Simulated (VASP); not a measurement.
All values below come from SCAN meta-GGA, VASP's PBE PAW potentials (set 64) (plane waves; VASP 6.6.1).

The input files of a VASP run:

**KPOINTS**
```
K-points
0
gamma
6 6 6
```

### INCAR
```
LASPH  =  .TRUE.   ! aspherical one-centre terms
LREAL  =  .FALSE.   ! projection in real space or not
ISMEAR  =  0
NELM  =  100   ! most electronic steps
EDIFF  =  1E-7   ! SCF stop (eV)
ISIF  =  2   ! forces and stress, cell fixed
ENCUT  =  520   ! plane-wave cut-off (eV)
LCHARG  =  .FALSE.
SIGMA  =  0.05   ! width (eV)
PREC  =  Accurate
LMIXTAU  =  .TRUE.
METAGGA  =  SCAN
SYSTEM  =  Na2S
ALGO  =  Normal
LWAVE  =  .FALSE.
```

File POSCAR:
```
Na2S
1
    0.0000000000     3.1772470378     3.1772470378
    3.1772470378     0.0000000000     3.1772470378
    3.1772470378     3.1772470378     0.0000000000
Na S
2 1
Direct
  0.2500000000   0.2500000000   0.2500000000
  0.7500000000   0.7500000000   0.7500000000
  0.0000000000   0.0000000000   0.0000000000
```

POTCAR, in this order: Na_pv S (PBE.64 set). Program: vasp_std.

The resulting files:

OSZICAR:
```
       N       E                     dE             d eps       ncg     rms          rms(c)
DAV:   1     0.142263957990E+03    0.14226E+03   -0.11131E+04   448   0.161E+03
DAV:   2    -0.113130813841E+02   -0.15358E+03   -0.15064E+03   472   0.393E+02
DAV:   3    -0.243662163213E+02   -0.13053E+02   -0.13013E+02   600   0.109E+02
DAV:   4    -0.245919086106E+02   -0.22569E+00   -0.22558E+00   538   0.156E+01
DAV:   5    -0.245965673217E+02   -0.46587E-02   -0.46586E-02   570   0.226E+00    0.398E+00
DAV:   6    -0.217612934267E+02    0.28353E+01   -0.21796E+00   478   0.136E+01    0.382E+00
DAV:   7    -0.215397292495E+02    0.22156E+00   -0.32823E-01   448   0.807E+00    0.241E+00
DAV:   8    -0.226007530907E+02   -0.10610E+01   -0.83846E-01   448   0.644E+00    0.112E+00
DAV:   9    -0.218181244283E+02    0.78263E+00   -0.50222E-01   448   0.568E+00    0.469E-01
DAV:  10    -0.218357060057E+02   -0.17582E-01   -0.11517E-01   448   0.379E+00    0.361E-01
DAV:  11    -0.218400142742E+02   -0.43083E-02   -0.22366E-03   580   0.586E-01    0.252E-01
DAV:  12    -0.218567661811E+02   -0.16752E-01   -0.20162E-02   448   0.171E+00    0.225E-01
DAV:  13    -0.218545728323E+02    0.21933E-02   -0.11323E-02   448   0.127E+00    0.222E-01
DAV:  14    -0.218532844716E+02    0.12884E-02   -0.64071E-04   466   0.362E-01    0.135E-01
DAV:  15    -0.218638584186E+02   -0.10574E-01   -0.42861E-03   448   0.772E-01    0.106E-01
DAV:  16    -0.218639985772E+02   -0.14016E-03   -0.19086E-04   460   0.179E-01    0.280E-02
DAV:  17    -0.218640251303E+02   -0.26553E-04   -0.99000E-05   448   0.124E-01    0.236E-02
DAV:  18    -0.218639854493E+02    0.39681E-04   -0.50149E-05   448   0.876E-02    0.280E-02
DAV:  19    -0.218639933359E+02   -0.78867E-05   -0.47656E-05   448   0.956E-02    0.107E-02
DAV:  20    -0.218639919947E+02    0.13412E-05   -0.37626E-06   472   0.263E-02    0.234E-03
DAV:  21    -0.218639962230E+02   -0.42283E-05   -0.44459E-06   448   0.321E-02    0.100E-03
DAV:  22    -0.218639952017E+02    0.10213E-05   -0.14797E-07   508   0.522E-03    0.137E-03
DAV:  23    -0.218639972335E+02   -0.20318E-05   -0.23726E-07   448   0.660E-03    0.609E-04
DAV:  24    -0.218639992199E+02   -0.19863E-05   -0.51423E-07   448   0.109E-02    0.334E-04
DAV:  25    -0.218639994569E+02   -0.23702E-06   -0.40640E-08   320   0.278E-03    0.946E-05
DAV:  26    -0.218639994360E+02    0.20861E-07   -0.55124E-09   260   0.132E-03
   1 F= -.21863999E+02 E0= -.21863999E+02  d E =-.862253E-19
```

OUTCAR:
```
------------------------ aborting loop because EDIFF is reached ----------------------------------------
  FORCE on cell =-STRESS in cart. coord.  units (eV):
  Direction    XX          YY          ZZ          XY          YZ          ZX
  --------------------------------------------------------------------------------------
  Total        0.7661067      0.7661067      0.7661067      0.0000000      0.0000000     -0.0000000
  in kB       19.1344895     19.1344895     19.1344895      0.0000000      0.0000000     -0.0000000
  external PRESSURE =      19.1344895 kB  Pullay stress =       0.0000000 kB
  volume of cell :       64.15
      direct lattice vectors                 reciprocal lattice vectors
     0.000000000  3.177247038  3.177247038    -0.157368940  0.157368940  0.157368940
     3.177247038  0.000000000  3.177247038     0.157368940 -0.157368940  0.157368940
     3.177247038  3.177247038  0.000000000     0.157368940  0.157368940 -0.157368940
 POSITION                                       TOTAL-FORCE (eV/Angst)
 -----------------------------------------------------------------------------------
      1.58862      1.58862      1.58862         0.000000      0.000000      0.000000
      4.76587      4.76587      4.76587        -0.000000     -0.000000     -0.000000
      0.00000      0.00000      0.00000        -0.000000     -0.000000     -0.000000
 -----------------------------------------------------------------------------------
    total drift:                                0.000000      0.000000      0.000000
  FREE ENERGIE OF THE ION-ELECTRON SYSTEM (eV)
  ---------------------------------------------------
  free  energy   TOTEN  =       -21.8639994360 eV

  energy  without entropy=      -21.8639994360  energy(sigma->0) =      -21.86399944
```
(Selected blocks of OUTCAR.)

### OUTCAR
```
 val. band max:        0.2273534870   @ k =   0.0000   0.0000   0.0000

 cond. band min:       3.5754748912   @ k =   0.0000   0.0000   0.0000


 Fermi energy:         0.5275728694

 k-point     1 :       0.0000    0.0000    0.0000
  band No.  band energies     occupation
      1     -22.6838      2.00000
      2     -22.6834      2.00000
      3     -22.6834      2.00000
      4     -22.6183      2.00000
      5     -22.6179      2.00000
      6     -22.6179      2.00000
      7     -10.4856      2.00000
      8       0.2273      2.00000
      9       0.2274      2.00000
     10       0.2274      2.00000
     11       3.5755      0.00000
     12       8.9503      0.00000
     13       8.9503      0.00000
     14       8.9510      0.00000

 k-point     2 :       0.1667    0.0000    0.0000
  band No.  band energies     occupation
      1     -22.6810      2.00000
      2     -22.6797      2.00000
      3     -22.6794      2.00000
      4     -22.6252      2.00000
      5     -22.6230      2.00000
      6     -22.6226      2.00000
      7     -10.4116      2.00000
      8      -0.3653      2.00000
      9       0.1942      2.00000
     10       0.1942      2.00000
     11       4.3560      0.00000
     12       8.6216      0.00000
     13       8.9866      0.00000
     14       8.9870      0.00000

 k-point     3 :       0.3333    0.0000    0.0000
  band No.  band energies     occupation
      1     -22.6737      2.00000
      2     -22.6684      2.00000
      3     -22.6681      2.00000
      4     -22.6419      2.00000
      5     -22.6356      2.00000
      6     -22.6352      2.00000
      7     -10.2578      2.00000
      8      -1.1949      2.00000
      9       0.1306      2.00000
     10       0.1306      2.00000
     11       5.5448      0.00000
     12       7.9255      0.00000
     13       8.3624      0.00000
     14       8.3625      0.00000

 k-point     4 :       0.5000    0.0000    0.0000
  band No.  band energies     occupation
...
```

The compound is Na2S in the antifluorite structure. This cell is one point of a volume scan, at 0.94 of the reference volume.
